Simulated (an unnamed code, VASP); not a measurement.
# Mo (Mo(100)): VASP beside the unnamed code, part 2 of 2

Wanted: the spread between two codes on one cell, functional and k mesh.

VASP 6.6.1 and the unnamed code.

So far. Step 4 (Side by side): The forces differ by 62 meV/Å r.m.s., which is 8.9 % of the r.m.s. force of 0.69 eV/Å (both taken over all components).

## 5. Further runs

The difference is large enough to ask for its cause, so further runs change the set-up of one program at a time, as the table lists.

```
                                        run  r.m.s. force difference (% of the r.m.s. force)
                                   as above                                              8.9
   unnamed's larger PAW set (cutoff 640 eV)                                              8.9
norm-conserving potentials (cutoff 1088 eV)                                              9.3
```

Wall times of the further runs, in the table's order: the unnamed code 2.5 s and the unnamed code 4.6 s, on 4 threads of AMD EPYC 9R14 (Zen 4), shared host.

## 6. The unnamed code: single point, PBEsol

A single point gives forces, pressure and levels at one fixed geometry, so differences don't come from the geometry; what else differs is listed under the comparison.

Contents of input.yaml:

```yaml
crystal:
  lattice:
    - [3.15, 0.0, 0.0]
    - [0.0, 3.15, 0.0]
    - [0.0, 0.0, 27.45]
  atoms:
    - { symbol: Mo, position: [0.0, 0.0, 0.3278688525] }
    - { symbol: Mo, position: [0.5, 0.5, 0.3852459016] }
    - { symbol: Mo, position: [0.0, 0.0, 0.4426229508] }
    - { symbol: Mo, position: [0.5, 0.5, 0.5] }
    - { symbol: Mo, position: [0.0, 0.0, 0.5573770492] }
    - { symbol: Mo, position: [0.5, 0.5, 0.6147540984] }
    - { symbol: Mo, position: [0.0, 0.0, 0.6721311475] }
hamiltonian:
  xc: pbesol
  pseudopotentials: { kind: paw }
kpoints:
  mp_grid: { grid: [8, 8, 1] }
scf:
  occupations: { method: methfessel_paxton, width: 0.1 }
  n_extra_bands: 5
efield:
  axis: 3
  dipole_correction: true
  ramp_width: 0.04
output:
  forces: true
  eigenvalues: true
```

Command:

```bash
$ dft run input.yaml --threads 4 --pin off --max-ram 9216MiB --backend cpu --events-out ev --progress --plain --runs-dir out
```

Numbers of over 12 decimals in the logs are rounded to 6 here.

Output:

```text
[...]
Crystal: 7 atoms, lattice volume = 272.373 Å³
Basis set: ecut = 420 eV, 5379 PW (Γ), exchange–correlation on 48×48×384 points (8 copies of the dense FFT grid, shifted against one another)
Bands: 54, of which v1, the nominal top of the filled ones, is band 49 counted from 1 (48 counted from 0)
Symmetry: 8 space group operations
k-points: 15 of 64
[...]
k-point 0: bands = [... 45 lower, 5.3320, 5.3320, 5.5183, 5.9618, 5.9618, 6.0264, 6.0323, 6.3839, ... 1 higher]
  k-point 1: bands = [... 45 lower, 5.4429, 5.4860, 5.6637, 5.8132, 5.9247, 6.0962, 6.5237, 6.6366, ... 1 higher]
  k-point 2: bands = [... 45 lower, 5.2097, 5.2985, 5.4134, 5.5598, 6.5690, 6.5845, 6.6536, 6.6763, ... 1 higher]
  k-point 14: bands = [... 45 lower, 6.2629, 6.2629, 7.6494, 7.6575, 7.9629, 7.9835, 8.2883, 8.2883, ... 1 higher]
[key lines of the parts left out:]
SCF converged after 10 iterations
Free energy (F): -34277.421201 eV
Fermi energy:    6.027258 eV
Dipole field:    D = 0.000001 V/Å  (p = 0.000001 e·Å, saw-weighted, corrected)
Work function:   Φ+ = 4.0195 eV   Φ− = 4.0195 eV
```

Run time: 2.9 s. Hardware: 4 threads of AMD EPYC 9R14 (Zen 4), shared host; peak memory 0.79 GiB.

## 7. VASP: single point, PBEsol

The same cell, functional, mesh and smearing now go to VASP, with its own data sets and cutoff.

Contents of INCAR:

```
SYSTEM = Mo
PREC = Normal
ENCUT = 350
EDIFF = 1E-06
NELM = 120
ISMEAR = 1
SIGMA = 0.1
LREAL = .FALSE.
ALGO = Normal
GGA = PS
NBANDS = 28
LORBIT = 11
LWAVE = .FALSE.
LCHARG = .FALSE.
KPAR = 4
IDIPOL = 3
LDIPOL = .TRUE.
DIPOL = 0.5 0.5 0.5
LVHAR = .TRUE.
LVACPOTAV = .TRUE.
```

Contents of POSCAR:

```
Mo
1.0
    3.1500000000      0.0000000000      0.0000000000
    0.0000000000      3.1500000000      0.0000000000
    0.0000000000      0.0000000000     27.4500000000
Mo
7
Direct
    0.0000000000      0.0000000000      0.3278688525
    0.5000000000      0.5000000000      0.3852459016
    0.0000000000      0.0000000000      0.4426229508
    0.5000000000      0.5000000000      0.5000000000
    0.0000000000      0.0000000000      0.5573770492
    0.5000000000      0.5000000000      0.6147540984
    0.0000000000      0.0000000000      0.6721311475
```

Contents of KPOINTS:

```
Automatic mesh
0
Gamma
8 8 1
0 0 0
```

PAW data sets: Mo (PBE family, release 64).

Command:

```bash
$ mpirun -np 4 vasp_std
```

Output:

```text
[banner, memory and clock lines left out]
running    4 mpi-ranks, on    1 nodes
[...]
|                                                                             |
|               ----> ADVICE to this user running VASP <----                  |
|                                                                             |
|     You enforced a specific xc type in the INCAR file but a different       |
|     [... a line on the potential file left out ...]
|     I HOPE YOU KNOW WHAT YOU ARE DOING!                                     |
|                                                                             |

 LDA part: xc-table for (Slater+PW92), standard interpolation
 POSCAR, INCAR and KPOINTS ok, starting setup
[...]
entering main loop
       N       E                     dE             d eps       ncg     rms          rms(c)
DAV:   1     0.167147004940E+03    0.16715E+03   -0.13347E+04   840   0.877E+02
DAV:   2    -0.619601730077E+02   -0.22911E+03   -0.21701E+03  1100   0.217E+02
DAV:   3    -0.841452786437E+02   -0.22185E+02   -0.21375E+02  1192   0.632E+01
DAV:   4    -0.855231511624E+02   -0.13779E+01   -0.13217E+01  1384   0.145E+01
[...]
DAV:  23    -0.776397642963E+02   -0.38208E-04   -0.13965E-05  1116   0.169E-02    0.105E-02
DAV:  24    -0.776397974885E+02   -0.33192E-04   -0.12839E-05  1072   0.110E-02    0.348E-03
DAV:  25    -0.776397981832E+02   -0.69466E-06   -0.17843E-06   880   0.506E-03
 [... a notice as in an earlier step ...]

   1 F= -.77639798E+02 E0= -.77640478E+02  d E =0.204059E-02
```

Hardware: 4 MPI ranks of AMD EPYC 7R43 (Zen 3), shared host.

From OUTCAR (step 7):

```text
  Total      -12.9935946    -12.9935946    -10.7477004      0.0000000      0.0000000     -0.0000000
  in kB      -76.4322139    -76.4322139    -63.2211918      0.0000000      0.0000000     -0.0000000
  external PRESSURE =     -72.0285399 kB  Pullay stress =       0.0000000 kB

 POSITION                                       TOTAL-FORCE (eV/Angst)
 -----------------------------------------------------------------------------------
      0.00000      0.00000      9.00000        -0.000000      0.000000      2.066021
      1.57500      1.57500     10.57500         0.000000     -0.000000     -1.337510
      0.00000      0.00000     12.15000         0.000000      0.000000     -0.208739
      1.57500      1.57500     13.72500        -0.000000      0.000000      0.000000
      0.00000      0.00000     15.30000        -0.000000      0.000000      0.208739
      1.57500      1.57500     16.87500        -0.000000     -0.000000      1.337510
      0.00000      0.00000     18.45000        -0.000000      0.000000     -2.066021
 -----------------------------------------------------------------------------------
    total drift:                                0.000000      0.000000      0.000000

  FREE ENERGIE OF THE ION-ELECTRON SYSTEM (eV)
  ---------------------------------------------------
  free  energy   TOTEN  =       -77.6397981832 eV

  energy  without entropy=      -77.6418387746  energy(sigma->0) =      -77.64047838

[... 1 part as in an earlier step ...]

[... 2 further parts left out ...]
[key lines of the parts left out:]
E-fermi :   0.2677
```

## 8. Comparison

What differs besides the data sets and the points named for the pairs above, as far as they apply: the unnamed code makes its cores anew for this functional, VASP keeps those of its PBE data sets. Total energies have different zeros and are not compared.

The two programs side by side:

```
                                   quantity  unnamed  VASP  difference
 work function, lower of the two faces (eV)    4.02  4.05       -0.03
work function, higher of the two faces (eV)    4.02  4.05       -0.03
```

Forces (eV/Å; atoms numbered as in POSCAR):

```
atom       unnamed x, y, z          VASP x, y, z
 Mo1   0.000, 0.000, 1.919   0.000, 0.000, 2.066
 Mo2  0.000, 0.000, -1.320  0.000, 0.000, -1.338
 Mo3  0.000, 0.000, -0.235  0.000, 0.000, -0.209
 Mo4   0.000, 0.000, 0.000   0.000, 0.000, 0.000
 Mo5   0.000, 0.000, 0.235   0.000, 0.000, 0.209
 Mo6   0.000, 0.000, 1.320   0.000, 0.000, 1.338
 Mo7  0.000, 0.000, -1.919  0.000, 0.000, -2.066
```

The forces differ by 46 meV/Å r.m.s., which is 6.1 % of the r.m.s. force of 0.76 eV/Å (both taken over all components).

## 9. Further runs

The difference is large enough to ask for its cause, so further runs change the set-up of one program at a time, as the table lists.

```
                                                           run  r.m.s. force difference (% of the r.m.s. force)
                                                      as above                                              6.1
cores kept as stored, as VASP does, whose cores stay as stored                                              6.1
                      unnamed's larger PAW set (cutoff 640 eV)                                              6.1
                   norm-conserving potentials (cutoff 1088 eV)                                              6.8
```

Wall times of the further runs, in the table's order: the unnamed code 2.9 s, the unnamed code 6.7 s and the unnamed code 18 s, on 4 threads of AMD EPYC 9R14 (Zen 4), shared host.

## 10. VASP: single point, PBE, spin-orbit coupling

A single point gives forces, pressure and levels at one fixed geometry, so differences don't come from the geometry; what else differs is listed under the comparison.

INCAR, as its differences from that of step 7:

```diff
@@ -9,4 +9,10 @@
 ALGO = Normal
-GGA = PS
-NBANDS = 28
+GGA = PE
+LNONCOLLINEAR = .TRUE.
+MAGMOM = 0 0 0 0 0 0 0 0 0 0 0 0 0 0 0 0 0 0 0 0 0
+NBANDS = 56
+GGA_COMPAT = .FALSE.
+LASPH = .TRUE.
+LSORBIT = .TRUE.
+LMAXMIX = 4
 LORBIT = 11
```

POSCAR is that of step 7.

KPOINTS is that of step 7.

Command:

```bash
$ mpirun -np 4 vasp_ncl
```

Output:

```text
[banner, memory and clock lines left out]
running    4 mpi-ranks, on    1 nodes
[...]
LDA part: xc-table for (Slater+PW92), standard interpolation
 POSCAR, INCAR and KPOINTS ok, starting setup
[...]
entering main loop
       N       E                     dE             d eps       ncg     rms          rms(c)
DAV:   1     0.174378024201E+03    0.17438E+03   -0.13092E+04  1680   0.877E+02
DAV:   2    -0.548245931702E+02   -0.22920E+03   -0.21272E+03  2184   0.218E+02
DAV:   3    -0.775800791132E+02   -0.22755E+02   -0.21732E+02  2320   0.642E+01
DAV:   4    -0.794908433541E+02   -0.19108E+01   -0.18215E+01  2816   0.162E+01
[...]
DAV:  30    -0.724316135776E+02   -0.28145E-05   -0.31797E-07  1256   0.258E-03    0.764E-04
DAV:  31    -0.724316150091E+02   -0.14314E-05   -0.15179E-07  1232   0.179E-03    0.529E-04
DAV:  32    -0.724316156205E+02   -0.61143E-06   -0.60131E-08  1224   0.112E-03
 [... a notice as in an earlier step ...]

   1 F= -.72431616E+02 E0= -.72431921E+02  d E =0.915765E-03  mag=     0.0000     0.0000    -0.0000
```

OUTCAR, selected parts (step 10):

```text
  Total       -7.9433253     -7.9433253     -6.2479334      0.0000000      0.0000000      0.0000000
  in kB      -46.7250174    -46.7250174    -36.7522151      0.0000000      0.0000000      0.0000000
  external PRESSURE =     -43.4007500 kB  Pullay stress =       0.0000000 kB

 POSITION                                       TOTAL-FORCE (eV/Angst)
 -----------------------------------------------------------------------------------
      0.00000      0.00000      9.00000         0.000000     -0.000000      1.600722
      1.57500      1.57500     10.57500         0.000000     -0.000000     -1.359848
      0.00000      0.00000     12.15000         0.000000     -0.000000     -0.212590
      1.57500      1.57500     13.72500         0.000000     -0.000000      0.000000
      0.00000      0.00000     15.30000        -0.000000     -0.000000      0.212590
      1.57500      1.57500     16.87500         0.000000      0.000000      1.359848
      0.00000      0.00000     18.45000         0.000000      0.000000     -1.600722
 -----------------------------------------------------------------------------------
    total drift:                                0.000000      0.000000     -0.000000

  FREE ENERGIE OF THE ION-ELECTRON SYSTEM (eV)
  ---------------------------------------------------
  free  energy   TOTEN  =       -72.4316156205 eV

  energy  without entropy=      -72.4325313858  energy(sigma->0) =      -72.43192088

 magnetization (x)
# of ion       s       p       d       tot
------------------------------------------
    1        0.000   0.000  -0.000  -0.000
    2        0.000   0.000  -0.000  -0.000
    3        0.000   0.000   0.000   0.000
    4        0.000  -0.000   0.000   0.000
    5        0.000   0.000   0.000   0.000
    6        0.000   0.000  -0.000  -0.000
    7        0.000   0.000   0.000   0.000
--------------------------------------------------
tot          0.000  -0.000  -0.000  -0.000

 magnetization (y)
# of ion       s       p       d       tot
------------------------------------------
    1        0.000   0.000   0.000   0.000
    2        0.000   0.000   0.000   0.000
    3        0.000   0.000   0.000   0.000
    4        0.000   0.000   0.000   0.000
    5        0.000   0.000   0.000   0.000
    6        0.000   0.000   0.000   0.000
    7        0.000   0.000   0.000   0.000
--------------------------------------------------
tot          0.000   0.000   0.000   0.000

 magnetization (z)
# of ion       s       p       d       tot
------------------------------------------
    1       -0.000   0.000  -0.000  -0.000
    2       -0.000  -0.000  -0.000  -0.000
    3       -0.000   0.000   0.000   0.000
    4       -0.000  -0.000   0.000   0.000
    5       -0.000   0.000  -0.000  -0.000
    6       -0.000  -0.000  -0.000  -0.000
    7       -0.000   0.000  -0.000  -0.000
--------------------------------------------------
tot         -0.000  -0.000   0.000   0.000

[... 1 part as in an earlier step ...]

[... 2 further parts left out ...]
[key lines of the parts left out:]
E-fermi :   0.3810
```

## 11. The unnamed code: single point, PBE, spin-orbit coupling

The same cell, functional, mesh and smearing now go to the unnamed code, which takes its cutoff from its data sets.

input.yaml, as its differences from that of step 6:

```diff
@@ -14,4 +14,7 @@
 hamiltonian:
-  xc: pbesol
-  pseudopotentials: { kind: paw }
+  xc: pbe
+  pseudopotentials: { kind: paw_fr }
+magnetization:
+  noncollinear: true
+  spin_orbit: true
 kpoints:
@@ -20,3 +23,3 @@
   occupations: { method: methfessel_paxton, width: 0.1 }
-  n_extra_bands: 5
+  n_extra_bands: 10
 efield:
```

Command:

```bash
$ dft run input.yaml --threads 4 --pin off --max-ram 9216MiB --backend cpu --events-out ev --progress --plain --runs-dir out
```

Output:

```text
[...]
non-collinear run that drives no moment, with spin-orbit: no starting moment large enough to seed its density (crystal.atoms[].spin), no starting occupations that ask for one, no magnetisation constraint and no magnetic field, so the semilocal B_xc is pinned to zero
Crystal: 7 atoms, lattice volume = 272.373 Å³
[...]
k-point 1: bands = [... 94 lower, 5.7579, 5.7579, 5.9062, 5.9062, 6.0336, 6.0336, 6.2012, 6.2012, ... 6 higher]
  k-point 2: bands = [... 94 lower, 5.5144, 5.5144, 5.6601, 5.6601, 6.6557, 6.6557, 6.6804, 6.6804, ... 6 higher]
  k-point 14: bands = [... 94 lower, 7.7400, 7.7400, 7.7567, 7.7567, 8.0574, 8.0574, 8.0829, 8.0829, ... 6 higher]
[key lines of the parts left out:]
SCF converged after 13 iterations
Magnetization: |M| = 0.0000 μB,  M = (+0.0000, +0.0000, +0.0000) μB
Free energy (F): -34696.068920 eV
Fermi energy:    6.140727 eV
Dipole field:    D = 0.000000 V/Å  (p = 0.000000 e·Å, saw-weighted, corrected)
Work function:   Φ+ = 3.9416 eV   Φ− = 3.9416 eV
```

Elapsed: 28 s, on 4 threads; peak memory 2.8 GiB; 1.8 min of CPU time.

## 12. Differences

What differs besides the data sets and the points named for the pairs above, as far as they apply: spin-orbit coupling enters by fully relativistic files in the unnamed code and inside the spheres in VASP; the data sets hold 98 valence electrons in the unnamed code (fully relativistic PAW (standard-fr) files) and 42 in VASP. Total energies have different zeros and are not compared.

Both answers:

```
                                   quantity  unnamed  VASP  difference
 work function, lower of the two faces (eV)    3.94  3.96       -0.02
work function, higher of the two faces (eV)    3.94  3.96       -0.02
```

Forces (eV/Å; atoms numbered as in POSCAR):

```
atom       unnamed x, y, z          VASP x, y, z
 Mo1   0.000, 0.000, 1.447   0.000, 0.000, 1.601
 Mo2  0.000, 0.000, -1.349  0.000, 0.000, -1.360
 Mo3  0.000, 0.000, -0.235  0.000, 0.000, -0.213
 Mo4   0.000, 0.000, 0.000   0.000, 0.000, 0.000
 Mo5   0.000, 0.000, 0.235   0.000, 0.000, 0.213
 Mo6   0.000, 0.000, 1.349   0.000, 0.000, 1.360
 Mo7  0.000, 0.000, -1.447  0.000, 0.000, -1.601
```

The forces differ by 48 meV/Å r.m.s., which is 7.4 % of the r.m.s. force of 0.65 eV/Å (both taken over all components).

## 13. What moves the difference

The difference is large enough to ask for its cause, so further runs change the set-up of one program at a time, as the table lists.

```
                                        run  r.m.s. force difference (% of the r.m.s. force)
                                   as above                                              7.4
   unnamed's larger PAW set (cutoff 640 eV)                                              7.4
norm-conserving potentials (cutoff 1088 eV)                                              8.8
```

Wall times of the further runs, in the table's order: the unnamed code 56 s and the unnamed code 87 s, on 4 threads of AMD EPYC 9R14 (Zen 4), shared host.

## 14. What came out

| Quantity | Value |
| --- | --- |
| r.m.s. force difference (single point, PBE) | 8.9 % of the r.m.s. force |
| r.m.s. force difference (single point, PBEsol) | 6.1 % of the r.m.s. force |
| r.m.s. force difference (single point, PBE, spin-orbit coupling) | 7.4 % of the r.m.s. force |

What this shows: The r.m.s. force difference is 8.9 % of the r.m.s. force (single point, PBE), beyond the 3 % picked in this series as the mark of a large difference. For single point, PBE: no further run halves the r.m.s. force difference; only the unnamed code's side was varied, and the unnamed code's runs with other potentials lie closer to each other than to VASP, which for this quantity points to VASP's side; this was not tested here. For single point, PBEsol: no further run halves the r.m.s. force difference; only the unnamed code's side was varied, and the unnamed code's runs with other potentials lie closer to each other than to VASP, which for this quantity points to VASP's side; this was not tested here. For single point, PBE, spin-orbit coupling: no further run halves the r.m.s. force difference; only the unnamed code's side was varied, and the unnamed code's runs with other potentials lie closer to each other than to VASP, which for this quantity points to VASP's side; this was not tested here. 4 further runs on this material are not shown. Differences of this kind measure data sets and numerical settings, not the functional's error against experiment.

[Lines on the potential files, build, host, timing and source positions are cut from VASP's logs without a mark.]

[Logs are printed without paths, hosts, clocks, repeated set-up lines and the standing remarks that a program may print on its own settings, such as how far it seeks lower states.]

[Hosts, paths, dates, database ids (printed as entryN), source tags and the programs' standing remarks are cut or masked in the printed files.]
